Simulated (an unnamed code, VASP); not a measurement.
# AlPt3N: VASP beside the unnamed code, part 2 of 3

Wanted: the spread between two codes on one cell, functional and k mesh. The cell is generated by rule, not measured, and may not be a known phase. The cell is taken from a series of runs on this material, whose earlier steps may have relaxed, scaled, displaced or heated it; both programs get it as it stands.

VASP 6.6.1 and the unnamed code.

So far: Set-up; the unnamed code: zone-centre phonons, LDA.

### Step 3. VASP: zone-centre phonons, LDA

Level of this step: LDA; plane waves and PAW (Al, Pt, N); invented cell (VASP).

The same cell, functional (in two slightly different forms), mesh and smearing now go to VASP, with its own data sets.

Lines of VASP's logs that name or quote its potential files are left out.

INCAR

```
SYSTEM = AlPt3N
PREC = Accurate
ENCUT = 600
EDIFF = 1E-08
NELM = 120
ISMEAR = 1
SIGMA = 0.15
LREAL = .FALSE.
ALGO = Normal
GGA = PW92
NBANDS = 25
LASPH = .TRUE.
LORBIT = 11
LWAVE = .FALSE.
LCHARG = .FALSE.
ISIF = 2
IBRION = 8
GGA_COMPAT = .FALSE.
```

POSCAR

```
AlPt3N
1.0
    4.1073061256      0.0000000000      0.0000000000
    0.0000000000      4.1073061256      0.0000000000
    0.0000000000      0.0000000000      4.1073061256
Al Pt N
1 3 1
Direct
    0.0000000000      0.0000000000      0.0000000000
    0.5000000000      0.5000000000      0.0000000000
    0.5000000000      0.0000000000      0.5000000000
    0.0000000000      0.5000000000      0.5000000000
    0.5000000000      0.5000000000      0.5000000000
```

KPOINTS

```
Automatic mesh
0
Gamma
8 8 8
0 0 0
```

PAW data sets: Al, Pt and N (LDA family, release 64).

On the command line:

```
$ export OMP_NUM_THREADS=3
$ mpirun -np 1 vasp_std
```

The log of the run:

```text
[banner, memory and clock lines left out]
running    1 mpi-ranks, on    1 nodes
 distrk:  each k-point on    1 cores,    1 groups
 distr:  one band on    1 cores,    1 groups
 Offloading initialized ...    1 GPUs detected
 POSCAR found type information on POSCAR AlPtN
 POSCAR found :  3 types and       5 ions
|                                                                             |
|               ----> ADVICE to this user running VASP <----                  |
|                                                                             |
|     You enforced a specific xc type in the INCAR file but a different       |
|     [... a line on the potential file left out ...]
|     I HOPE YOU KNOW WHAT YOU ARE DOING!                                     |
|                                                                             |

 LDA part: xc-table for (Slater(with rela. corr.)+PW92), standard interpolation
 POSCAR, INCAR and KPOINTS ok, starting setup
 FFT: planning ... GRIDC
 FFT: planning ... GRID_SOFT
 FFT: planning ... GRID
 WAVECAR not read
 entering main loop
       N       E                     dE             d eps       ncg     rms          rms(c)
DAV:   1     0.234354278358E+03    0.23435E+03   -0.20562E+04  1750   0.160E+03
DAV:   2    -0.243237965168E+02   -0.25868E+03   -0.24940E+03  2062   0.320E+02
DAV:   3    -0.363670541728E+02   -0.12043E+02   -0.11787E+02  2140   0.648E+01
DAV:   4    -0.365201199111E+02   -0.15307E+00   -0.15281E+00  2022   0.777E+00
DAV:   5    -0.365217444619E+02   -0.16246E-02   -0.16234E-02  2112   0.809E-01    0.326E+01
DAV:   6    -0.346454539673E+02    0.18763E+01   -0.10197E+01  2051   0.226E+01    0.171E+01
DAV:   7    -0.343876285311E+02    0.25783E+00   -0.13497E+00  2042   0.820E+00    0.104E+01
DAV:   8    -0.343266433804E+02    0.60985E-01   -0.16187E-01  1929   0.262E+00    0.499E-01
DAV:   9    -0.343219109111E+02    0.47325E-02   -0.24849E-02  1926   0.970E-01    0.251E-01
DAV:  10    -0.343216486362E+02    0.26227E-03   -0.16180E-03  1954   0.275E-01    0.137E-01
DAV:  11    -0.343216069493E+02    0.41687E-04   -0.14862E-04  2244   0.736E-02    0.211E-02
DAV:  12    -0.343216066141E+02    0.33527E-06   -0.12670E-05  1870   0.227E-02    0.127E-02
DAV:  13    -0.343216062373E+02    0.37673E-06   -0.51165E-06  1987   0.124E-02    0.582E-03
DAV:  14    -0.343216060944E+02    0.14290E-06   -0.38507E-07  2091   0.384E-03    0.364E-03
DAV:  15    -0.343216060450E+02    0.49434E-07   -0.14255E-07  1992   0.206E-03    0.893E-04
DAV:  16    -0.343216060401E+02    0.48863E-08   -0.23447E-08  1513   0.868E-04
   1 F= -.34321606E+02 E0= -.34320595E+02  d E =-.303370E-02
 Linear response reoptimize wavefunctions to high precision
DAV:   1    -0.343216060402E+02   -0.70258E-10   -0.71862E-10  1100   0.175E-04
 Linear response DOF=            4
 Linear response progress:
  Degree of freedom:   1/  4
       N       E                     dE             d eps       ncg     rms          rms(c)
RMM:   1    -0.780464658061E-02   -0.78046E-02    0.84238E-04  8743   0.434E-01
RMM:   2    -0.709074989914E-02    0.71390E-03   -0.27943E-04  5775   0.826E-02    0.533E-02
RMM:   3    -0.701384934110E-02    0.76901E-04   -0.29831E-04  5763   0.708E-02    0.242E-02
RMM:   4    -0.702350084892E-02   -0.96515E-05   -0.49171E-05  5894   0.278E-02    0.977E-03
RMM:   5    -0.701629584629E-02    0.72050E-05   -0.39892E-06  5940   0.101E-02    0.199E-03
RMM:   6    -0.701595757039E-02    0.33828E-06   -0.65191E-07  5930   0.352E-03    0.598E-04
RMM:   7    -0.701335955742E-02    0.25980E-05   -0.41048E-08  5993   0.107E-03    0.230E-04
RMM:   8    -0.701284903259E-02    0.51052E-06   -0.79638E-09  6128   0.319E-04    0.107E-04
RMM:   9    -0.701299218941E-02   -0.14316E-06    0.12271E-09  6069   0.182E-04    0.271E-05
RMM:  10    -0.701302298437E-02   -0.30795E-07    0.10597E-08  6282   0.719E-05    0.911E-06
RMM:  11    -0.701302531549E-02   -0.23311E-08    0.20930E-08  6312   0.274E-05    0.453E-06
 first order change of Fermi-energy   0.41467E-04
 force on displaced ion       1 direction 1 :   0.083  -0.000   0.000
 Linear response progress:
  Degree of freedom:   2/  4
       N       E                     dE             d eps       ncg     rms          rms(c)
RMM:   1    -0.271029429495E+00   -0.27103E+00   -0.28865E-01 11117   0.292E+00
RMM:   2    -0.263864004163E+00    0.71654E-02   -0.97485E-03  9432   0.477E-01    0.164E-01
RMM:   3    -0.264161526142E+00   -0.29752E-03   -0.23380E-04  9787   0.788E-02    0.952E-02
RMM:   4    -0.264946463270E+00   -0.78494E-03   -0.32072E-04  9732   0.874E-02    0.130E-02
RMM:   5    -0.264879453274E+00    0.67010E-04   -0.81863E-06  9771   0.165E-02    0.596E-03
RMM:   6    -0.264867139489E+00    0.12314E-04   -0.15066E-06 10085   0.472E-03    0.161E-03
RMM:   7    -0.264867042735E+00    0.96754E-07    0.44165E-07  9867   0.195E-03    0.845E-04
RMM:   8    -0.264863365023E+00    0.36777E-05   -0.13618E-07  9846   0.137E-03    0.235E-04
RMM:   9    -0.264861153288E+00    0.22117E-05    0.11846E-07 10273   0.387E-04    0.613E-05
RMM:  10    -0.264860562155E+00    0.59113E-06   -0.20061E-07 10748   0.143E-04    0.247E-05
RMM:  11    -0.264860375167E+00    0.18699E-06    0.67970E-09 10749   0.124E-04    0.874E-06
RMM:  12    -0.264860313415E+00    0.61752E-07    0.11307E-07 11154   0.113E-04    0.327E-06
RMM:  13    -0.264860315355E+00   -0.19398E-08    0.14937E-07 11224   0.106E-04    0.184E-06
RMM:  14    -0.264860329755E+00   -0.14400E-07    0.16282E-07 11413   0.104E-04    0.296E-07
RMM:  15    -0.264860330224E+00   -0.46828E-09    0.16378E-07  9276   0.103E-04    0.103E-07
RMM:  16    -0.264860330296E+00   -0.72458E-10    0.16779E-07  8450   0.103E-04    0.473E-08
 first order change of Fermi-energy  -0.29397E-03
 force on displaced ion       2 direction 1 :   3.757   0.000   0.000
 Linear response progress:
  Degree of freedom:   3/  4
       N       E                     dE             d eps       ncg     rms          rms(c)
RMM:   1    -0.270065415468E+00   -0.27007E+00   -0.27386E-01  7076   0.303E+00
RMM:   2    -0.256053722511E+00    0.14012E-01   -0.13187E-02  5666   0.581E-01    0.178E-01
RMM:   3    -0.256239424658E+00   -0.18570E-03   -0.24944E-04  5969   0.754E-02    0.106E-01
RMM:   4    -0.256462671875E+00   -0.22325E-03   -0.37016E-05  5832   0.326E-02    0.870E-03
RMM:   5    -0.256510825106E+00   -0.48153E-04   -0.13913E-06  6118   0.512E-03    0.255E-03
RMM:   6    -0.256531635089E+00   -0.20810E-04   -0.43419E-07  6086   0.272E-03    0.145E-03
RMM:   7    -0.256542854072E+00   -0.11219E-04   -0.35850E-08  6042   0.145E-03    0.316E-04
RMM:   8    -0.256543799789E+00   -0.94572E-06   -0.96165E-08  6190   0.435E-04    0.135E-04
RMM:   9    -0.256545123057E+00   -0.13233E-05    0.40112E-08  6329   0.187E-04    0.231E-05
RMM:  10    -0.256545159290E+00   -0.36232E-07   -0.47981E-08  6558   0.112E-04    0.129E-05
RMM:  11    -0.256545115324E+00    0.43965E-07   -0.46493E-08  6731   0.103E-04    0.217E-06
RMM:  12    -0.256545105875E+00    0.94491E-08   -0.13426E-08  6895   0.975E-05    0.823E-07
 first order change of Fermi-energy   0.71119E-03
 force on displaced ion       2 direction 3 :  -0.000  -0.000 -20.000
 Linear response progress:
  Degree of freedom:   4/  4
       N       E                     dE             d eps       ncg     rms          rms(c)
RMM:   1    -0.232588764232E+00   -0.23259E+00    0.31554E-01  7736   0.254E+00
RMM:   2    -0.235253386733E+00   -0.26646E-02   -0.61185E-03  5679   0.413E-01    0.171E-01
RMM:   3    -0.235783101320E+00   -0.52971E-03   -0.80296E-04  5760   0.131E-01    0.922E-02
RMM:   4    -0.236542639382E+00   -0.75954E-03   -0.32567E-04  5829   0.835E-02    0.247E-02
RMM:   5    -0.236648817014E+00   -0.10618E-03   -0.97066E-06  6004   0.175E-02    0.444E-03
RMM:   6    -0.236658252276E+00   -0.94353E-05   -0.28895E-06  6030   0.418E-03    0.192E-03
RMM:   7    -0.236658057035E+00    0.19524E-06    0.10142E-06  6054   0.161E-03    0.693E-04
RMM:   8    -0.236657685276E+00    0.37176E-06    0.16472E-10  6173   0.365E-04    0.375E-04
RMM:   9    -0.236657490966E+00    0.19431E-06   -0.27799E-08  6143   0.242E-04    0.369E-05
RMM:  10    -0.236657600059E+00   -0.10909E-06   -0.57615E-08  6421   0.108E-04    0.111E-05
RMM:  11    -0.236657603383E+00   -0.33234E-08   -0.67055E-08  6576   0.744E-05    0.291E-06
 first order change of Fermi-energy   0.72447E-03
 force on displaced ion       5 direction 1 :  -5.120  -0.000   0.000
 Linear response finished
```

(Part 2 of 3 ends here.)

[Lines on the potential files, build, host, timing and source positions are cut from VASP's logs without a mark.]

[Logs are printed without paths, hosts, clocks, repeated set-up lines and the standing remarks that a program may print on its own settings, such as how far it seeks lower states.]

[Hosts, paths, dates, database ids (printed as entryN), source tags and the programs' standing remarks are cut or masked in the printed files.]

[VASP runs that did not converge can be left out without a line of their own.]
